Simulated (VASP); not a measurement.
# LuSc: structure and properties in VASP

Aim: relax LuSc, then compute properties on the relaxed cell. The steps: relaxing cell and atoms (PBEsol), second relaxation, density, ELF and potential (PBEsol), band structure (PBEsol), density of states (PBEsol), zone-centre phonons (PBEsol) and total and projected DOS (PBEsol), changed input. The cell is invented: it takes the structure of a Materials Project entry for Sc (space group 139 there), with some of its atoms replaced by other elements, volume scaled by an estimate. It may not be a known or stable phase. Left out of this account: 1 further run (elastic: elastic constants of a metal on too coarse a mesh).

Main program and level: VASP 6.6.1; PBEsol, 4f electrons in the core; plane waves and PAW (Lu_3, Sc_sv); invented cell.

### Step 1. The structure

Before any relaxation, the start is as follows. It takes space group P4/mmm (No. 123, tetragonal). The conventional cell has a = 3.951 Å, b = 3.951 Å, c = 3.539 Å, α = 90.00°, β = 90.00°, γ = 90.00°. Nearest to Lu lie 8 Sc at 3.31 Å and 2 Lu at 3.54 Å. Sc has 8 Lu at 3.31 Å and 2 Sc at 3.54 Å nearest. It derives from Sc. it takes the structure of a Materials Project entry for Sc (space group 139 there), with some of its atoms replaced by other elements, volume scaled by an estimate. Farther neighbours are not listed.

As a file:

```cif
data_structure
_symmetry_space_group_name_H-M 'P 1'
_symmetry_Int_Tables_number 1
_cell_length_a 3.9506
_cell_length_b 3.9506
_cell_length_c 3.5393
_cell_angle_alpha 90.000
_cell_angle_beta 90.000
_cell_angle_gamma 90.000
_cell_volume 55.24
loop_
_atom_site_label
_atom_site_type_symbol
_atom_site_fract_x
_atom_site_fract_y
_atom_site_fract_z
_atom_site_occupancy
Lu1 Lu 0.00000 0.00000 0.00000 1
Sc2 Sc 0.50000 0.50000 0.50000 1
```

### Step 2. Relaxing cell and atoms (PBEsol)

The start need not lie at this functional's minimum. ISIF = 3 frees volume, shape and positions, and EDIFFG sets the threshold on forces and stress at which the search stops. PBEsol restores the gradient expansion of exchange and is tuned for the cells of solids.

Contents of INCAR:

```
SYSTEM = LuSc
PREC = Accurate
ENCUT = 400
EDIFF = 1E-06
NELM = 100
ISMEAR = 1
SIGMA = 0.2
LREAL = .FALSE.
ALGO = Normal
GGA = PS
LORBIT = 11
LWAVE = .FALSE.
LCHARG = .FALSE.
IBRION = 2
NSW = 60
ISIF = 3
EDIFFG = -0.01
```

Contents of POSCAR:

```
LuSc
1.0
    3.9505810000      0.0000000000      0.0000000000
    0.0000000000      3.9505810000      0.0000000000
    0.0000000000      0.0000000000      3.5392820000
Lu Sc
1 1
Direct
    0.0000000000      0.0000000000      0.0000000000
    0.5000000000      0.5000000000      0.5000000000
```

Contents of KPOINTS:

```
Automatic mesh
0
Gamma
7 7 8
0 0 0
```

The projector-augmented-wave data sets are Lu_3 and Sc_sv (PBE family, release 64).

Started as:

```sh
> mpirun -np 1 vasp_std
```

What it wrote:

```text
[banner, memory and clock lines left out]
running    1 mpi-ranks, on    1 nodes
 distrk:  each k-point on    1 cores,    1 groups
 distr:  one band on    1 cores,    1 groups

 POSCAR found type information on POSCAR LuSc
 POSCAR found :  2 types and       2 ions
|                                                                             |
|               ----> ADVICE to this user running VASP <----                  |
|                                                                             |
|     You enforced a specific xc type in the INCAR file but a different       |
|     [... a line on the potential file left out ...]
|     I HOPE YOU KNOW WHAT YOU ARE DOING!                                     |
|                                                                             |

 LDA part: xc-table for (Slater+PW92), standard interpolation
 POSCAR, INCAR and KPOINTS ok, starting setup
 FFT: planning ... GRIDC
 FFT: planning ... GRID_SOFT
 FFT: planning ... GRID
 WAVECAR not read
 entering main loop
       N       E                     dE             d eps       ncg     rms          rms(c)
DAV:   1     0.146055026033E+03    0.14606E+03   -0.93421E+03  2222   0.131E+03
DAV:   2    -0.820204643345E+01   -0.15426E+03   -0.15304E+03  2356   0.640E+02
DAV:   3    -0.122610376191E+02   -0.40590E+01   -0.39763E+01  2364   0.883E+01
DAV:   4    -0.125346623592E+02   -0.27362E+00   -0.26525E+00  2038   0.141E+01
DAV:   5    -0.125459861816E+02   -0.11324E-01   -0.11217E-01  2266   0.314E+00    0.208E+01
DAV:   6    -0.112693656825E+02    0.12766E+01   -0.68518E+00  2216   0.251E+01    0.956E+00
DAV:   7    -0.112053177100E+02    0.64048E-01   -0.33793E-01  2292   0.713E+00    0.492E+00
DAV:   8    -0.111951233234E+02    0.10194E-01   -0.83410E-02  2526   0.361E+00    0.415E-01
DAV:   9    -0.111938991077E+02    0.12242E-02   -0.77888E-03  2190   0.966E-01    0.150E-01
DAV:  10    -0.111938784638E+02    0.20644E-04   -0.76741E-04  2342   0.326E-01    0.398E-02
DAV:  11    -0.111938776577E+02    0.80603E-06   -0.85561E-05  2438   0.115E-01    0.898E-03
DAV:  12    -0.111938781322E+02   -0.47451E-06   -0.10960E-05  2064   0.378E-02    0.628E-03
DAV:  13    -0.111938775838E+02    0.54849E-06   -0.13691E-06  1342   0.153E-02
   1 F= -.11193878E+02 E0= -.11191679E+02  d E =-.111939E+02
 curvature:   0.00 expect dE= 0.000E+00 dE for cont linesearch  0.000E+00
 trial: gam= 0.00000 g(F)=  0.000E+00 g(S)=  0.812E-01 ort = 0.000E+00 (trialstep = 0.100E+01)
 search vector abs. value=  0.812E-01
 bond charge predicted
       N       E                     dE             d eps       ncg     rms          rms(c)
DAV:   1    -0.120853483817E+02   -0.89147E+00   -0.24522E+01  2170   0.993E+01    0.658E+00
DAV:   2    -0.113465038402E+02    0.73884E+00   -0.29247E+00  2236   0.237E+01    0.206E+00
DAV:   3    -0.112539304282E+02    0.92573E-01   -0.15975E-01  2550   0.725E+00    0.105E+00
DAV:   4    -0.112320325489E+02    0.21898E-01   -0.89055E-02  2482   0.498E+00    0.396E-01
DAV:   5    -0.112320191011E+02    0.13448E-04   -0.12224E-02  2300   0.103E+00    0.220E-01
DAV:   6    -0.112317706228E+02    0.24848E-03   -0.29972E-03  2480   0.737E-01    0.709E-02
DAV:   7    -0.112317875910E+02   -0.16968E-04   -0.20513E-04  2528   0.188E-01    0.212E-02
DAV:   8    -0.112317859196E+02    0.16714E-05   -0.50652E-05  2514   0.652E-02    0.651E-03
DAV:   9    -0.112317840033E+02    0.19163E-05   -0.46865E-06  1460   0.241E-02    0.290E-03
DAV:  10    -0.112317835806E+02    0.42271E-06   -0.25115E-06  1398   0.190E-02
   2 F= -.11231784E+02 E0= -.11230434E+02  d E =-.379060E-01
[...]
3 F= -.11232095E+02 E0= -.11230668E+02  d E =-.382174E-01
[...]
4 F= -.11233653E+02 E0= -.11232355E+02  d E =-.155853E-02
[...]
5 F= -.11236413E+02 E0= -.11235411E+02  d E =-.431761E-02
[...]
6 F= -.11236920E+02 E0= -.11235920E+02  d E =-.482534E-02
[...]
7 F= -.11235923E+02 E0= -.11234801E+02  d E =0.996881E-03
 trial-energy change:    0.000997  1 .order    0.000989   -0.001488    0.003466
 step:   0.8221(harm=  0.8277)  dis= 0.00000  next Energy=   -11.237142 (dE=-0.222E-03)
 bond charge predicted
       N       E                     dE             d eps       ncg     rms          rms(c)
DAV:   1    -0.112604375660E+02   -0.24514E-01   -0.69572E-01  2280   0.174E+01    0.108E+00
DAV:   2    -0.112405167010E+02    0.19921E-01   -0.11533E-01  2044   0.420E+00    0.334E-01
DAV:   3    -0.112379936104E+02    0.25231E-02   -0.76666E-03  2666   0.156E+00    0.185E-01
DAV:   4    -0.112371420543E+02    0.85156E-03   -0.33147E-03  2586   0.995E-01    0.675E-02
DAV:   5    -0.112371437101E+02   -0.16558E-05   -0.22740E-04  2238   0.152E-01    0.294E-02
DAV:   6    -0.112371427439E+02    0.96615E-06   -0.38939E-05  2610   0.120E-01    0.784E-03
DAV:   7    -0.112371422500E+02    0.49392E-06   -0.38460E-06  1256   0.292E-02
   8 F= -.11237142E+02 E0= -.11236108E+02  d E =-.221975E-03
 curvature:  -0.52 expect dE=-0.212E-05 dE for cont linesearch -0.188E-06
 trial: gam=-0.01156 g(F)=  0.126E-62 g(S)=  0.408E-05 ort =-0.157E-04 (trialstep = 0.237E+01)
 search vector abs. value=  0.453E-05
 reached required accuracy - stopping structural energy minimisation
```

Wall time 52 s (1 MPI rank of Intel Xeon 6975P-C (Granite Rapids), shared host); peak memory 0.17 GiB.

The logs omit lines about the potential files and the build; timing stands in the text.

Parts of OUTCAR (step 2):

```text
ion  position               nearest neighbor table
   1  0.000  0.000  0.000-   2 3.31   2 3.31   2 3.31   2 3.31   2 3.31   2 3.31   2 3.31   2 3.31

  LATTYP: Found a simple tetragonal cell.
 ALAT       =     3.9505810000
 C/A-ratio  =     0.8958889844

 Subroutine GETGRP returns: Found 16 space group operations
 (whereof 16 operations were pure point group operations)

The static configuration has the point symmetry D_4h.

 Found     50 irreducible k-points:

   k-points           NKPTS =     50   k-points in BZ     NKDIM =     50   number of bands    NBANDS=     14

   dimension x,y,z NGX =    28 NGY =   28 NGZ =   24
   dimension x,y,z NGXF=    56 NGYF=   56 NGZF=   48

   ENCUT  =  400.0 eV  29.40 Ry    5.42 a.u.   6.44  6.44  5.77*2*pi/ulx,y,z

   NELECT =      20.0000    total number of electrons

 k-points in reciprocal lattice and weights: Automatic mesh
   0.00000000  0.00000000  0.00000000       0.003
   0.14285714  0.00000000  0.00000000       0.010
   0.28571429  0.00000000  0.00000000       0.010
   0.42857143  0.00000000  0.00000000       0.010
   0.14285714  0.14285714  0.00000000       0.010
   0.28571429  0.14285714  0.00000000       0.020
   0.42857143  0.14285714  0.00000000       0.020
   0.28571429  0.28571429  0.00000000       0.010
   0.42857143  0.28571429  0.00000000       0.020
[...]
0.42857143  0.28571429  0.50000000       0.020
   0.42857143  0.42857143  0.50000000       0.010

 average (electrostatic) potential at core
       1 -31.5866       2 -47.4682

 E-fermi :   3.4351

 k-point     1 :       0.0000    0.0000    0.0000
  band No.  band energies     occupation
    ...
      6     -23.0889      2.00000
      7     -23.0736      2.00000
      8      -2.4192      2.00000
      9       1.9317      2.00000
     10       1.9924      2.00000
     11       4.9538     -0.00000
     12       5.1131     -0.00000
     13       5.1131     -0.00000
     14       6.9111     -0.00000

 k-point     2 :       0.1429    0.0000    0.0000
  band No.  band energies     occupation
    ...
      6     -23.0915      2.00000
      7     -23.0757      2.00000
      8      -2.1239      2.00000
      9       2.0457      2.00000
     10       2.1537      2.00000
     11       4.9080     -0.00000
     12       5.0656     -0.00000
     13       5.2153     -0.00000
     14       6.5767     -0.00000

 k-point     3 :       0.2857    0.0000    0.0000
  band No.  band energies     occupation
    ...
      6     -23.0973      2.00000
      7     -23.0804      2.00000
      8      -1.2979      2.00000
      9       2.0473      2.00000
     10       2.6569      2.00000
     11       4.8434     -0.00000
     12       4.9939     -0.00000
     13       5.4834     -0.00000
     14       5.6598     -0.00000

  Total        0.0062657      0.0062657     -0.0095212      0.0000000      0.0000000     -0.0000000
  in kB        0.1948941      0.1948941     -0.2961561      0.0000000      0.0000000     -0.0000000
  external PRESSURE =       0.0312107 kB  Pullay stress =       0.0000000 kB

  energy-cutoff  :      400.00
  volume of cell :       51.51
      direct lattice vectors                 reciprocal lattice vectors
     3.749313383  0.000000000 -0.000000000     0.266715502  0.000000000 -0.000000000
     0.000000000  3.749313383  0.000000000     0.000000000  0.266715502  0.000000000
     0.000000000  0.000000000  3.664208232     0.000000000 -0.000000000  0.272910254

 POSITION                                       TOTAL-FORCE (eV/Angst)
 -----------------------------------------------------------------------------------
      0.00000      0.00000     -0.00000        -0.000000      0.000000      0.000000
      1.87466      1.87466      1.83210         0.000000      0.000000      0.000000
 -----------------------------------------------------------------------------------
    total drift:                                0.000000      0.000000      0.000000

  FREE ENERGIE OF THE ION-ELECTRON SYSTEM (eV)
  ---------------------------------------------------
  free  energy   TOTEN  =       -11.2371422500 eV

  energy  without entropy=      -11.2340405362  energy(sigma->0) =      -11.23610835

 reached required accuracy - stopping structural energy minimisation

 total charge
# of ion       s       p       d       tot
------------------------------------------
    1        0.512   6.429   0.982   7.923
    2        2.278   6.120   0.997   9.395
--------------------------------------------------
tot          2.790  12.549   1.979  17.318

[... 3 further parts left out ...]
```

CONTCAR:

```
LuSc
   1.00000000000000
     3.7493133829946448    0.0000000000000000   -0.0000000000000000
     0.0000000000000000    3.7493133829946448    0.0000000000000000
     0.0000000000000000    0.0000000000000000    3.6642082318951932
  Lu              Sc
     1     1
Direct
     0.0000000000000000    0.0000000000000000    0.0000000000000000
     0.5000000000000000    0.5000000000000000    0.5000000000000000
```

The data set Lu_3 holds the 4f electrons frozen in the core, so no f bands or f moments appear. The k-mesh is coarse for a metal. The PAW data sets were made with PBE, which is usual practice but a small mismatch for other functionals. The run keeps the 16 symmetry operations of its start, so it cannot find a distortion of lower symmetry.

Step by step:

```csv
step,energy less that of the first step (eV),largest force (eV/Å),pressure (GPa),volume (Å³)
1,0.0000,0.0000,-3.05,55.24
2,-0.0379,0.0000,0.37,51.14
3,-0.0382,0.0000,0.06,51.46
4,-0.0398,0.0000,0.06,51.45
5,-0.0425,0.0000,0.10,51.40
6,-0.0430,0.0000,0.28,51.24
7,-0.0420,0.0000,-0.60,52.14
8,-0.0433,0.0000,0.00,51.51
```

```csv
"conventional cell, symmetrised",before,after,change
a (Å),3.951,3.749,-5.1 %
b (Å),3.951,3.749,-5.1 %
c (Å),3.539,3.664,+3.5 %
volume (Å³/atom),27.62,25.75,-6.8 %
```

The relaxed structure:

```xyz
2
Lattice="3.7493 0.0000 0.0000 0.0000 3.7493 0.0000 0.0000 0.0000 3.6642" Properties=species:S:1:pos:R:3 pbc="T T T"
Lu    0.0000    0.0000    0.0000
Sc    1.8747    1.8747    1.8321
```

This step gave:

```yaml
electrons: 20
bands: 14
irreducible_k_points: 50
symmetry_operations: 16
free_energy_toten: -11.24 eV
energy_at_zero_smearing: -11.24 eV
fermi_energy: 3.435 eV
pressure: 0.003121 GPa
metallic: yes
scf_cycles_over_all_ionic_steps: 65
```

It ends with forces that vanish by symmetry and a pressure of 0.00 GPa.

### Step 3. Second relaxation

The basis stayed that of the start cell while the cell moved. A rerun from the cell reached resets it; the error of the finite cutoff stays. The mesh changes with the cell too.

INCAR is that of step 2.

Contents of POSCAR:

```
LuSc
1.0
    3.7493133830      0.0000000000      0.0000000000
    0.0000000000      3.7493133830      0.0000000000
    0.0000000000      0.0000000000      3.6642082319
Lu Sc
1 1
Direct
    0.0000000000      0.0000000000      0.0000000000
    0.5000000000      0.5000000000      0.5000000000
```

Contents of KPOINTS:

```
Automatic mesh
0
Gamma
7 7 7
0 0 0
```

Started as:

```sh
> mpirun -np 1 vasp_std
```

What it wrote:

```text
[banner, memory and clock lines left out]
running    1 mpi-ranks, on    1 nodes
 distrk:  each k-point on    1 cores,    1 groups
 distr:  one band on    1 cores,    1 groups

 POSCAR found type information on POSCAR LuSc
 POSCAR found :  2 types and       2 ions
 [... a notice as in an earlier step ...]

 LDA part: xc-table for (Slater+PW92), standard interpolation
 POSCAR, INCAR and KPOINTS ok, starting setup
 FFT: planning ... GRIDC
 FFT: planning ... GRID_SOFT
 FFT: planning ... GRID
 WAVECAR not read
 entering main loop
       N       E                     dE             d eps       ncg     rms          rms(c)
DAV:   1     0.139146468896E+03    0.13915E+03   -0.93641E+03  1766   0.131E+03
DAV:   2    -0.841240624446E+01   -0.14756E+03   -0.14647E+03  1892   0.673E+02
DAV:   3    -0.122352195935E+02   -0.38228E+01   -0.37319E+01  1794   0.843E+01
DAV:   4    -0.125247992049E+02   -0.28958E+00   -0.28378E+00  1712   0.149E+01
DAV:   5    -0.125333198212E+02   -0.85206E-02   -0.85172E-02  1758   0.319E+00    0.213E+01
DAV:   6    -0.112965776058E+02    0.12367E+01   -0.62971E+00  1768   0.263E+01    0.975E+00
DAV:   7    -0.112452676702E+02    0.51310E-01   -0.22218E-01  1792   0.658E+00    0.476E+00
DAV:   8    -0.112363876394E+02    0.88800E-02   -0.69931E-02  1842   0.361E+00    0.339E-01
DAV:   9    -0.112356090963E+02    0.77854E-03   -0.16145E-02  2016   0.142E+00    0.125E-01
DAV:  10    -0.112353078277E+02    0.30127E-03   -0.49543E-03  1776   0.756E-01    0.743E-02
DAV:  11    -0.112352598013E+02    0.48026E-04   -0.36756E-04  1888   0.224E-01    0.142E-02
DAV:  12    -0.112352614304E+02   -0.16291E-05   -0.74138E-05  1954   0.679E-02    0.123E-02
DAV:  13    -0.112352604188E+02    0.10116E-05   -0.58515E-06  1194   0.238E-02    0.340E-03
DAV:  14    -0.112352602791E+02    0.13968E-06   -0.72536E-07  1004   0.162E-02
   1 F= -.11235260E+02 E0= -.11233855E+02  d E =-.112353E+02
 curvature:   0.00 expect dE= 0.000E+00 dE for cont linesearch  0.000E+00
 trial: gam= 0.00000 g(F)=  0.000E+00 g(S)=  0.392E-05 ort = 0.000E+00 (trialstep = 0.100E+01)
 search vector abs. value=  0.393E-05
 reached required accuracy - stopping structural energy minimisation
```

Wall time 5.8 s (1 MPI rank); peak memory 0.14 GiB.

From OUTCAR (step 3):

```text
  LATTYP: Found a simple tetragonal cell.
 ALAT       =     3.7493133830
 C/A-ratio  =     0.9773011369

The static configuration has the point symmetry D_4h.

 Found     40 irreducible k-points:

   k-points           NKPTS =     40   k-points in BZ     NKDIM =     40   number of bands    NBANDS=     14

   dimension x,y,z NGX =    24 NGY =   24 NGZ =   24
   dimension x,y,z NGXF=    48 NGYF=   48 NGZF=   48

   ENCUT  =  400.0 eV  29.40 Ry    5.42 a.u.   6.11  6.11  5.98*2*pi/ulx,y,z

   NELECT =      20.0000    total number of electrons

 E-fermi :   3.4345

 k-point     1 :       0.0000    0.0000    0.0000
  band No.  band energies     occupation
    ...
      6     -23.0910      2.00000
      7     -23.0771      2.00000
      8      -2.4192      2.00000
      9       1.9324      2.00000
     10       1.9924      2.00000
     11       4.9560     -0.00000
     12       5.1143     -0.00000
     13       5.1143     -0.00000
     14       6.9110     -0.00000

 k-point     2 :       0.1429    0.0000    0.0000
  band No.  band energies     occupation
    ...
      6     -23.0936      2.00000
      7     -23.0792      2.00000
      8      -2.1239      2.00000
      9       2.0463      2.00000
     10       2.1538      2.00000
     11       4.9101     -0.00000
     12       5.0669     -0.00000
     13       5.2166     -0.00000
     14       6.5767     -0.00000

  Total       -0.0057436     -0.0057436      0.0098356      0.0000000      0.0000000      0.0000000
  in kB       -0.1786536     -0.1786536      0.3059354      0.0000000      0.0000000      0.0000000
  external PRESSURE =      -0.0171239 kB  Pullay stress =       0.0000000 kB

  energy-cutoff  :      400.00
  volume of cell :       51.51
      direct lattice vectors                 reciprocal lattice vectors
     3.749313383  0.000000000  0.000000000     0.266715502  0.000000000  0.000000000
     0.000000000  3.749313383  0.000000000     0.000000000  0.266715502  0.000000000
     0.000000000  0.000000000  3.664208232     0.000000000  0.000000000  0.272910254

 POSITION                                       TOTAL-FORCE (eV/Angst)
 -----------------------------------------------------------------------------------
      0.00000      0.00000      0.00000         0.000000      0.000000      0.000000
      1.87466      1.87466      1.83210         0.000000      0.000000      0.000000
 -----------------------------------------------------------------------------------
    total drift:                                0.000000      0.000000     -0.000000

  FREE ENERGIE OF THE ION-ELECTRON SYSTEM (eV)
  ---------------------------------------------------
  free  energy   TOTEN  =       -11.2352602791 eV

  energy  without entropy=      -11.2310440321  energy(sigma->0) =      -11.23385486

 total charge
# of ion       s       p       d       tot
------------------------------------------
    1        0.512   6.429   0.981   7.922
    2        2.278   6.120   0.998   9.395
--------------------------------------------------
tot          2.790  12.549   1.979  17.317

[... 2 parts as in an earlier step ...]

[... 7 further parts left out ...]
```

CONTCAR:

```
LuSc
   1.00000000000000
     3.7493133830000001    0.0000000000000000    0.0000000000000000
     0.0000000000000000    3.7493133830000001    0.0000000000000000
     0.0000000000000000    0.0000000000000000    3.6642082319000000
  Lu              Sc
     1     1
Direct
     0.0000000000000000    0.0000000000000000    0.0000000000000000
     0.5000000000000000    0.5000000000000000    0.5000000000000000
```

Little changed from the start: no atom moved by 0.005 Å and no cell edge by 0.1 %.

This step gave:

| Property | Result |
| --- | --- |
| irreducible k-points | 40 |
| energy at zero smearing | -11.23 eV |
| Fermi energy | 3.434 eV |
| pressure | -0.001712 GPa |
| SCF cycles over all ionic steps | 14 |

It ends with forces that vanish by symmetry and a pressure of 0.00 GPa. The volume moved by under 0.01 %: the run met its threshold at the first step.

(Continued in part 2 of 4.)

[Lines on the potential files, build, host, timing and source positions are cut from VASP's logs without a mark.]

[Logs are printed without paths, hosts, clocks, repeated set-up lines and the standing remarks that a program may print on its own settings, such as how far it seeks lower states.]

[Hosts, paths, dates, database ids (printed as entryN), source tags and the programs' standing remarks are cut or masked in the printed files.]

[A measured line is paired with the nearest computed mode of its activity, which favours agreement.]

[In band tables of VASP the shares of atoms and orbitals are scaled to a sum of 1 inside the atoms' spheres.]
